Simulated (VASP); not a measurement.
# KTlI2 (alpha-NaFeO2 type (invented)) (R-3m) in VASP: single point with LDA

Aim: the single point of KTlI2 (alpha-NaFeO2 type (invented)) with LDA.

Everything below comes from runs of VASP 6.6.1. Logs are shortened: lines on timing, memory, paths and dates and some standing lists are left out, and cuts for length are marked.

### 1 The cell of the first run

It takes space group R-3m (No. 166, trigonal). Conventional cell: a = 4.791 Å, b = 4.791 Å, c = 23.683 Å, α = 90.00°, β = 90.00°, γ = 120.00°. Within 4.5 Å of K (site symmetry -3m) lie 6 I at 3.40 Å. Tl (site symmetry -3m) has 6 I at 3.39 Å within 4.5 Å. I (site symmetry 3m) has 3 Tl at 3.39 Å and 3 K at 3.40 Å within 4.5 Å.

### 2 Single point, LDA

Input file INCAR:

```
SYSTEM = KTlI2
PREC = Accurate
ENCUT = 520
EDIFF = 1E-6
ISMEAR = 0
SIGMA = 0.01
LREAL = .False.
LASPH = .True.
NELM = 100
ALGO = Normal
ISIF = 2
LWAVE = .False.
LCHARG = .False.
NBANDS = 26
```

Input file KPOINTS:

```
Automatic mesh
0
Gamma
  6 6 6
  0 0 0
```

Input file POSCAR:

```
KTlI2
1.0
    2.3953158586      1.3829362558      7.8942734147
   -2.3953158586      1.3829362558      7.8942734147
    0.0000000000     -2.7658725115      7.8942734147
K Tl I
1 1 2
Direct
    1.0000000000      0.0000000000      0.0000000000
    0.5000000000      0.5000000000      0.5000000000
    0.2497888340      0.2497888340      0.2497888340
    0.7502111660      0.7502111660      0.7502111660
```

Potentials or basis: VASP PAW LDA potentials, release 64 (K_sv, Tl_d, I).

Command:

```bash
> cat potpaw_LDA.64/K_sv/POTCAR potpaw_LDA.64/Tl_d/POTCAR potpaw_LDA.64/I/POTCAR > POTCAR
> mpirun -np 1 vasp_std > vasp.out
```

OUTCAR:

```text
SYSTEM = KTlI2
   PREC = Accurate
   ENCUT = 520
   EDIFF = 1E-6
   ISMEAR = 0
   LREAL = .False.
   LASPH = .True.
   NELM = 100
   ISIF = 2

 ion  position               nearest neighbor table
   1  0.000  0.000  0.000-   4 3.40   4 3.40   3 3.40   3 3.40   4 3.40   3 3.40
   2  0.500  0.500  0.500-   3 3.39   3 3.39   4 3.39   4 3.39   3 3.39   4 3.39
   3  0.250  0.250  0.250-   2 3.39   2 3.39   2 3.39   1 3.40   1 3.40   1 3.40
   4  0.750  0.750  0.750-   2 3.39   2 3.39   2 3.39   1 3.40   1 3.40   1 3.40

  LATTYP: Found a trigonal (rhomboedric) cell.
 ALAT       =     8.3647835295
 COS(alpha) =     0.8359991260

  Lattice vectors:

 A1 = (   2.3953158586,   1.3829362558,   7.8942734147)
 A2 = (  -2.3953158586,   1.3829362558,   7.8942734147)
 A3 = (   0.0000000000,  -2.7658725115,   7.8942734147)

Analysis of symmetry for initial positions (statically):
=====================================================================
 Subroutine PRICEL returns:
 Original cell was already a primitive cell.

 Routine SETGRP: Setting up the symmetry group for a
 trigonal (rhombohedral) supercell.

 Subroutine GETGRP returns: Found 12 space group operations
 (whereof 12 operations were pure point group operations)
 out of a pool of 12 trial point group operations.

The static configuration has the point symmetry D_3d.

Analysis of symmetry for dynamics (positions and initial velocities):
=====================================================================
 Subroutine PRICEL returns:
 Original cell was already a primitive cell.

 Routine SETGRP: Setting up the symmetry group for a
 trigonal (rhombohedral) supercell.

 Subroutine GETGRP returns: Found 12 space group operations
 (whereof 12 operations were pure point group operations)
 out of a pool of 12 trial point group operations.

The dynamic configuration has the point symmetry D_3d.

 Subroutine INISYM returns: Found 12 space group operations
 (whereof 12 operations are pure point group operations),
 and found     1 'primitive' translations

----------------------------------------------------------------------------------------

                                     Primitive cell

  volume of cell :     156.9020

  direct lattice vectors                    reciprocal lattice vectors
     2.395315859  1.382936256  7.894273415     0.208740738  0.120516521  0.042224701
    -2.395315859  1.382936256  7.894273415    -0.208740738  0.120516521  0.042224701
     0.000000000 -2.765872512  7.894273415     0.000000000 -0.241033043  0.042224701

  length of vectors
     8.364783530  8.364783530  8.364783530     0.244703602  0.244703602  0.244703602

  position of ions in fractional coordinates (direct lattice)
     0.000000000  0.000000000  0.000000000
     0.500000000  0.500000000  0.500000000
     0.249788834  0.249788834  0.249788834
     0.750211166  0.750211166  0.750211166

  ion indices of the primitive-cell ions
   primitive index   ion index
                 1           1
                 2           2
                 3           3
                 4           4

----------------------------------------------------------------------------------------

 KPOINTS: Automatic mesh

Automatic generation of k-mesh.
 Grid dimensions read from file:
 generate k-points for:    6    6    6

 Generating k-lattice:

  Cartesian coordinates                     Fractional coordinates (reciprocal lattice)
     0.034790123  0.020086087  0.007037450     0.166666667  0.000000000  0.000000000
    -0.034790123  0.020086087  0.007037450     0.000000000  0.166666667  0.000000000
     0.000000000 -0.040172174  0.007037450     0.000000000  0.000000000  0.166666667

  Length of vectors
     0.040783934  0.040783934  0.040783934

  Shift w.r.t. Gamma in fractional coordinates (k-lattice)
     0.000000000  0.000000000  0.000000000

 Subroutine IBZKPT returns following result:
 ===========================================

 Found     32 irreducible k-points:

 Following reciprocal coordinates:
            Coordinates               Weight
  0.000000  0.000000  0.000000      1.000000
  0.166667  0.000000  0.000000      6.000000
  0.333333  0.000000  0.000000      6.000000
  0.500000  0.000000  0.000000      3.000000
  0.166667  0.166667  0.000000      6.000000
  0.333333  0.166667  0.000000     12.000000
[... 16 lines left out ...]
  0.500000  0.500000  0.166667      6.000000
 -0.333333  0.500000  0.166667     12.000000
 [... further k-points ...]
   k-points           NKPTS =     32   k-points in BZ     NKDIM =     32   number of bands    NBANDS=     26
   number of dos      NEDOS =    301   number of ions     NIONS =      4
   total plane-waves  NPLWV = 262144
   dimension x,y,z NGX =    64 NGY =   64 NGZ =   64
   dimension x,y,z NGXF=   128 NGYF=  128 NGZF=  128
   ions per type =               1   1   2
   NGX,Y,Z   is equivalent  to a cutoff of  12.72, 12.72, 12.72 a.u.
   NGXF,Y,Z  is equivalent  to a cutoff of  25.44, 25.44, 25.44 a.u.
 SYSTEM =  KTlI2
   PREC   = accura    normal or accurate (medium, high low for compatibility)
   ISTART =      0    job   : 0-new  1-cont  2-samecut
   ICHARG =      2    charge: 1-file 2-atom 10-const
   ISPIN  =      1    spin polarized calculation?
   LNONCOLLINEAR =      F non collinear calculations
   LSORBIT =      F    spin-orbit coupling
   LASPH  =      T    aspherical Exc in radial PAW
   ENCUT  =  520.0 eV  38.22 Ry    6.18 a.u.  15.55 15.55 15.55*2*pi/ulx,y,z
   NELM   =    100;   NELMIN=  2; NELMDL= -5     # of ELM steps
   EDIFF  = 0.1E-05   stopping-criterion for ELM
   LREAL  =      F    real-space projection
   EDIFFG = 0.1E-04   stopping-criterion for IOM
   NSW    =      0    number of steps for IOM
   IBRION =     -1    ionic relax: 0-MD 1-quasi-New 2-CG
   NFREE  =      0    steps in history (QN), initial steepest desc. (CG)
   ISIF   =      2    stress and relaxation
   ISYM   =      2    0-nonsym 1-usesym 2-fastsym
   POTIM  = 0.5000    time-step for ionic-motion
   TEBEG  =    0.0;   TEEND  =   0.0 temperature during run
   PSTRESS=    0.0 pullay stress
   NELECT =      36.0000    total number of electrons
   NUPDOWN=      -1.0000    fix difference up-down
   EMIN   =  10.00;   EMAX   =-10.00  energy-range for DOS
   EFERMI =   0.00;   METHOD = LEGACY
   ISMEAR =     0;   SIGMA  =   0.01  broadening in eV -4-tet -1-fermi 0-gaus
   EFERMI_NEDOS =   21; number of points for ismear=-14 and -15
   IALGO  =     38    algorithm
   IMIX   =      4    mixing-type and parameters
     AMIX     =   0.40;   BMIX     =  1.00
     AMIX_MAG =   1.60;   BMIX_MAG =  1.00
  volume/ion in A,a.u.               =      39.23       264.71
  Fermi-wavevector in a.u.,A,eV,Ry     =   1.002227  1.893935 13.666501  1.004459
  Thomas-Fermi vector in A             =   2.134701
   LORBIT       =      0    0 simple, 1 ext, 2 COOP (PROOUT), +10 PAW based schemes
   GGA     = CA    functional components
   LHFCALC =     F    Hartree Fock is set to
   AEXX    =    0.0000 exact exchange contribution
   IVDW    =     0    specifies the selected vdW correction
   LEPSILON=     F    determine dielectric tensor
   LRPA    =     F    only Hartree local field effects (RPA)
 non-spin polarized calculation
 Gauss-broadening in eV      SIGMA  =   0.01
  energy-cutoff  :      520.00
  volume of cell :      156.90
 maximum number of plane-waves:      4247
 NGX is ok and might be reduce to    64
   NGX = 31   NGY = 31   NGZ = 31

 number of electron      35.9999998 magnetization

 Free energy of the ion-electron system (eV)
  ---------------------------------------------------
  ext. energy  EPLUGINS =         0.00000000
  ---------------------------------------------------
  free energy    TOTEN  =       -12.16681240 eV

  energy without entropy =      -12.16681240  energy(sigma->0) =      -12.16681240

 E-fermi :   1.8181     XC(G=0):  -8.4254

 val. band max:        1.6929171671   @ k =   0.5000   0.5000   0.5000
 cond. band min:       4.3460165675   @ k =   0.5000   0.5000   0.5000
 fundamental gap:      2.6530994005
 Fermi energy:         1.8181179205

 k-point     1 :       0.0000    0.0000    0.0000
  band No.  band energies     occupation
      1     -27.0246      2.00000
      2     -10.9597      2.00000
      3     -10.7729      2.00000
      4     -10.7729      2.00000
      5     -10.0151      2.00000
      6      -9.5471      2.00000
[... 18 lines left out ...]
     25       7.6902      0.00000
     26       8.8274      0.00000

 k-point     2 :       0.1667    0.0000    0.0000
  band No.  band energies     occupation
      1     -27.0238      2.00000
      2     -10.9285      2.00000
      3     -10.8346      2.00000
      4     -10.7772      2.00000
      5      -9.9039      2.00000
      6      -9.5971      2.00000
[... 18 lines left out ...]
     25       8.1549      0.00000
     26       8.7174      0.00000

 k-point     3 :       0.3333    0.0000    0.0000
  band No.  band energies     occupation
      1     -27.0223      2.00000
      2     -10.9453      2.00000
      3     -10.8419      2.00000
      4     -10.7857      2.00000
      5      -9.7479      2.00000
      6      -9.6561      2.00000
[... 18 lines left out ...]
     25       8.6520      0.00000
     26       9.1365      0.00000

 k-point     4 :       0.5000    0.0000    0.0000
  band No.  band energies     occupation
      1     -27.0215      2.00000
      2     -10.9857      2.00000
      3     -10.8015      2.00000
      4     -10.7899      2.00000
      5      -9.7299      2.00000
      6      -9.6365      2.00000
[... 18 lines left out ...]
     25       9.1986      0.00000
     26       9.9948      0.00000
[... 496 lines left out ...]
      1     -27.0215      2.00000
      2     -10.9513      2.00000
      3     -10.8348      2.00000
      4     -10.7989      2.00000
      5      -9.7320      2.00000
      6      -9.6238      2.00000
[... 18 lines left out ...]
     25       8.8129      0.00000
     26       9.4141      0.00000

 k-point    23 :       0.5000    0.5000    0.1667
  band No.  band energies     occupation
      1     -27.0222      2.00000
      2     -10.9441      2.00000
      3     -10.8431      2.00000
      4     -10.7857      2.00000
      5      -9.7678      2.00000
      6      -9.6330      2.00000
[... 18 lines left out ...]
     25       8.9909      0.00000
     26       9.7521      0.00000

 k-point    24 :      -0.3333    0.5000    0.1667
  band No.  band energies     occupation
      1     -27.0215      2.00000
      2     -10.9499      2.00000
      3     -10.8353      2.00000
      4     -10.7990      2.00000
      5      -9.7440      2.00000
      6      -9.6128      2.00000
[... 18 lines left out ...]
     25       9.4388      0.00000
     26       9.6602      0.00000

 [... further k-points ...]
[... 5 lines left out ...]
  --------------------------------------------------------------------------------------
  -------------------------------------------------------------------------------------
  Total        0.0499301      0.0499301      0.0534023      0.0000000      0.0000000      0.0000000
  in kB        0.5098524      0.5098524      0.5453087      0.0000000      0.0000000      0.0000000
  external PRESSURE =       0.5216712 kB  Pullay stress =       0.0000000 kB

 VOLUME and BASIS-vectors are now :
 -----------------------------------------------------------------------------
  energy-cutoff  :      520.00
  volume of cell :      156.90
      direct lattice vectors                 reciprocal lattice vectors
     2.395315859  1.382936256  7.894273415     0.208740738  0.120516521  0.042224701
    -2.395315859  1.382936256  7.894273415    -0.208740738  0.120516521  0.042224701
     0.000000000 -2.765872512  7.894273415     0.000000000 -0.241033043  0.042224701

 POSITION                                       TOTAL-FORCE (eV/Angst)
 -----------------------------------------------------------------------------------
      0.00000      0.00000      0.00000        -0.000000      0.000000      0.000000
      0.00000      0.00000     11.84141         0.000000      0.000000      0.000000
      0.00000      0.00000      5.91570        -0.000000     -0.000000     -0.003371
      0.00000      0.00000     17.76712        -0.000000      0.000000      0.003371
 -----------------------------------------------------------------------------------
    total drift:                                0.000000      0.000000     -0.000000

  FREE ENERGIE OF THE ION-ELECTRON SYSTEM (eV)
  ---------------------------------------------------
  free  energy   TOTEN  =       -12.1668123998 eV

  energy  without entropy=      -12.1668123998  energy(sigma->0) =      -12.16681240
```

It took 9.5 min on 1 thread of AMD EPYC 7R43 (Zen 3), shared host; peak memory 0.45 GiB.

Results:

- Free energy: -12.1668 eV
- Pressure: 0.1 GPa
- Largest force: 0.003 eV/Å
- Band gap on the k mesh: 2.65 eV, direct

Forces in eV/Å, atoms in the order of the input:
```
K    0.000  0.000  0.000
Tl   0.000  0.000  0.000
I    0.000  0.000 -0.003
I    0.000  0.000  0.003
```

Caveat: spin-orbit coupling is left out, which moves the levels of the heavy elements.
